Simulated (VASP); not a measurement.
All values below come from PBE GGA, VASP's PBE PAW potentials (set 64) (plane waves; VASP).

VASP ran on this input.

### POSCAR
```
GaSb
1.0
  0.0000000000   2.7967037942   2.7967037942
  2.7967037942   0.0000000000   2.7967037942
  2.7967037942   2.7967037942   0.0000000000
Ga Sb
1 1
Cart
  0.0000000000   0.0000000000   0.0000000000
  1.3983518971   1.3983518971   1.3983518971
```

### KPOINTS
```
Automatic mesh
0
Gamma
8 8 8
0 0 0
```

### INCAR
```
SYSTEM  =  GaSb
PREC  =  Accurate; ENCUT  =  500; LREAL  =  .FALSE.
LASPH  =  .TRUE.
EDIFF  =  1E-6; NELM  =  100; ALGO  =  Normal
LMAXMIX  =  4
ISMEAR  =  0; SIGMA  =  0.05
GGA  =  PE
IBRION  =  2; NSW  =  40; ISIF  =  3
EDIFFG  =  -0.02; PSTRESS  =  300
LWAVE  =  .FALSE.; LCHARG  =  .FALSE.
```

POTCAR, in this order: Ga_d Sb (PBE.64 set). Program: vasp_std.

Output of the run:

OUTCAR:
```
 ion  position               nearest neighbor table
   1  0.000  0.000  0.000-   2 2.42   2 2.42   2 2.42   2 2.42
   2  0.250  0.250  0.250-   1 2.42   1 2.42   1 2.42   1 2.42
  LATTYP: Found a face centered cubic cell.
 ALAT       =     5.5934075884
 Subroutine PRICEL returns:
 Original cell was already a primitive cell.
 Subroutine GETGRP returns: Found 24 space group operations
The static configuration has the point symmetry T_d .
The dynamic configuration has the point symmetry T_d .
 Subroutine INISYM returns: Found 24 space group operations
 Subroutine IBZKPT returns following result:
 Found     29 irreducible k-points:

 Following reciprocal coordinates:
            Coordinates               Weight
  0.000000  0.000000  0.000000      1.000000
  0.125000  0.000000  0.000000      8.000000
  0.250000  0.000000  0.000000      8.000000
  0.375000  0.000000  0.000000      8.000000
  0.500000  0.000000  0.000000      4.000000
  0.125000  0.125000  0.000000      6.000000
  0.250000  0.125000  0.000000     24.000000
  0.375000  0.125000  0.000000     24.000000
  0.500000  0.125000  0.000000     24.000000
 -0.375000  0.125000  0.000000     24.000000
 -0.250000  0.125000  0.000000     24.000000
 -0.125000  0.125000  0.000000     12.000000
  0.250000  0.250000  0.000000      6.000000
  0.375000  0.250000  0.000000     24.000000
  0.500000  0.250000  0.000000     24.000000
 -0.375000  0.250000  0.000000     24.000000
 -0.250000  0.250000  0.000000     12.000000
  0.375000  0.375000  0.000000      6.000000
  0.500000  0.375000  0.000000     24.000000
 -0.375000  0.375000  0.000000     12.000000
  0.500000  0.500000  0.000000      3.000000
  0.375000  0.250000  0.125000     24.000000
  0.500000  0.250000  0.125000     48.000000
 -0.375000  0.250000  0.125000     24.000000
...
```

OSZICAR:
```
       N       E                     dE             d eps       ncg     rms          rms(c)
DAV:   1     0.786519025472E+02    0.78652E+02   -0.88018E+03   778   0.183E+03
DAV:   2    -0.907425961471E+00   -0.79559E+02   -0.76728E+02   829   0.315E+02
DAV:   3    -0.625201070846E+01   -0.53446E+01   -0.52919E+01   914   0.726E+01
DAV:   4    -0.634208530650E+01   -0.90075E-01   -0.90049E-01   891   0.103E+01
DAV:   5    -0.634442630056E+01   -0.23410E-02   -0.23409E-02   895   0.152E+00    0.448E+00
DAV:   6    -0.626675154445E+01    0.77675E-01   -0.81936E-02  1101   0.572E+00    0.280E+00
DAV:   7    -0.623490766370E+01    0.31844E-01   -0.80895E-02   859   0.278E+00    0.437E-01
DAV:   8    -0.623582315937E+01   -0.91550E-03   -0.58500E-03   937   0.120E+00    0.177E-01
DAV:   9    -0.623620732733E+01   -0.38417E-03   -0.10461E-03   794   0.262E-01    0.789E-02
DAV:  10    -0.623617476802E+01    0.32559E-04   -0.36974E-05   898   0.517E-02    0.242E-02
DAV:  11    -0.623618672882E+01   -0.11961E-04   -0.27300E-05   839   0.343E-02    0.409E-03
DAV:  12    -0.623618697357E+01   -0.24475E-06   -0.67942E-07   672   0.970E-03
   1 F= 0.19556270E+01 E0= 0.19556270E+01  d E =0.195563E+01
```

OUTCAR:
```
------------------------ aborting loop because EDIFF is reached ----------------------------------------
  FORCE on cell =-STRESS in cart. coord.  units (eV):
  Direction    XX          YY          ZZ          XY          YZ          ZX
  --------------------------------------------------------------------------------------
  Total        8.1625382      8.1625382      8.1625382     -0.0000000      0.0000000     -0.0000000
  in kB      298.9278655    298.9278655    298.9278655     -0.0000000      0.0000000     -0.0000000
  external PRESSURE =      -1.0721345 kB  Pullay stress =     300.0000000 kB
  volume of cell :       43.75
      direct lattice vectors                 reciprocal lattice vectors
     0.000000000  2.796703794  2.796703794    -0.178781894  0.178781894  0.178781894
     2.796703794  0.000000000  2.796703794     0.178781894 -0.178781894  0.178781894
     2.796703794  2.796703794  0.000000000     0.178781894  0.178781894 -0.178781894
  FREE ENERGIE OF THE ION-ELECTRON SYSTEM (eV)
  ---------------------------------------------------
  free  energy   TOTEN  =        -6.2361869736 eV

  energy  without entropy=       -6.2361869725  energy(sigma->0) =       -6.23618697
  enthalpy is  TOTEN    =         1.9556270260 eV   P V=        8.1918139996

 reached required accuracy - stopping structural energy minimisation
```
(Selected blocks of OUTCAR.)

OUTCAR:
```
 val. band max:        8.0921878284   @ k =   0.0000   0.0000   0.0000

 cond. band min:       8.4526262988   @ k =   0.3750   0.3750   0.0000


 Fermi energy:         8.2699829490

 k-point     1 :       0.0000    0.0000    0.0000
  band No.  band energies     occupation
      1      -7.7685      2.00000
      2      -7.7685      2.00000
      3      -7.7685      2.00000
      4      -7.6606      2.00000
      5      -7.6606      2.00000
      6      -5.6251      2.00000
      7       8.0922      2.00000
      8       8.0922      2.00000
      9       8.0922      2.00000
     10      10.2214      0.00000
     11      10.6948      0.00000
     12      10.6948      0.00000
     13      10.6948      0.00000

 k-point     2 :       0.1250    0.0000    0.0000
  band No.  band energies     occupation
      1      -7.7822      2.00000
      2      -7.7639      2.00000
      3      -7.7639      2.00000
      4      -7.6614      2.00000
      5      -7.6614      2.00000
      6      -5.4040      2.00000
      7       6.0235      2.00000
      8       7.6837      2.00000
      9       7.6837      2.00000
     10      10.0986      0.00000
     11      11.2026      0.00000
     12      11.2026      0.00000
     13      12.3316      0.00000

 k-point     3 :       0.2500    0.0000    0.0000
  band No.  band energies     occupation
      1      -7.8123      2.00000
      2      -7.7539      2.00000
      3      -7.7539      2.00000
      4      -7.6625      2.00000
      5      -7.6625      2.00000
      6      -4.7666      2.00000
      7       3.3513      2.00000
      8       7.0326      2.00000
      9       7.0326      2.00000
     10       9.5847      0.00000
     11      11.8112      0.00000
     12      11.8112      0.00000
     13      14.4913      0.00000

 k-point     4 :       0.3750    0.0000    0.0000
  band No.  band energies     occupation
      1      -7.8395      2.00000
      2      -7.7456      2.00000
      3      -7.7456      2.00000
...
```

Unless said otherwise, spin-orbit coupling is left out, though it shifts the bands of the heavy elements here.

The compound is GaSb in the zinc blende structure. It was relaxed first under an external pressure of 30 GPa. Real GaSb leaves this structure for denser, metallic phases at much lower pressure, so the compressed zinc blende cell is hypothetical.
